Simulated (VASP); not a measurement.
Consider the following.

```yaml
crystal:
  lattice:
    - [0.00000, 2.75183, 2.75183]
    - [2.75183, 0.00000, 2.75183]
    - [2.75183, 2.75183, 0.00000]
  atoms:
    - { symbol: Mg, position: [0.00000, 0.00000, 0.00000] }
    - { symbol: Se, position: [0.50000, 0.50000, 0.50000] }
```

These are PBE GGA, VASP's PBE PAW potentials (set 64) (plane waves; VASP) values and carry that method's errors. Settings: 480 eV cut-off, 8×8×8 Γ-centred mesh, Gaussian smearing of 0.050 eV, potentials Mg Se.

Stress in GPa, positive for a compressed cell; the cube axes lie along x, y and z, and the ions stay on their sites.

```
strain                                      σxx    σyy    σzz
----------------------------------------  -----  -----  -----
none                                       0.03   0.03   0.03
εxx = +1.5 %                              -1.55  -0.47  -0.47
εxx = +1.5 %, εzz = +1.5 %                -2.01  -0.97  -2.01
εxx = +1.5 %, εyy = +1.5 %, εzz = +1.5 %  -2.47  -2.47  -2.47
```

### Question
Fit C11 and C12 to these rows, and predict the stress for εxx = -3.0 %, εzz = -3.0 %.

### Answer
Least squares on Δσ_i = −C11 ε_i − C12 (ε_j + ε_k) over all components shown gives C11 = 103 GPa and C12 = 32 GPa, and so σxx, σyy, σzz = 4.09, 1.97, 4.09 GPa. The run gave 5.49, 2.20, 5.49 GPa; the difference holds the non-linear terms and numerical noise.

Left out are shears, moved atoms, failed runs and, from the fit, strains over 2.5 %.

The compound is MgSe in the rock salt structure.
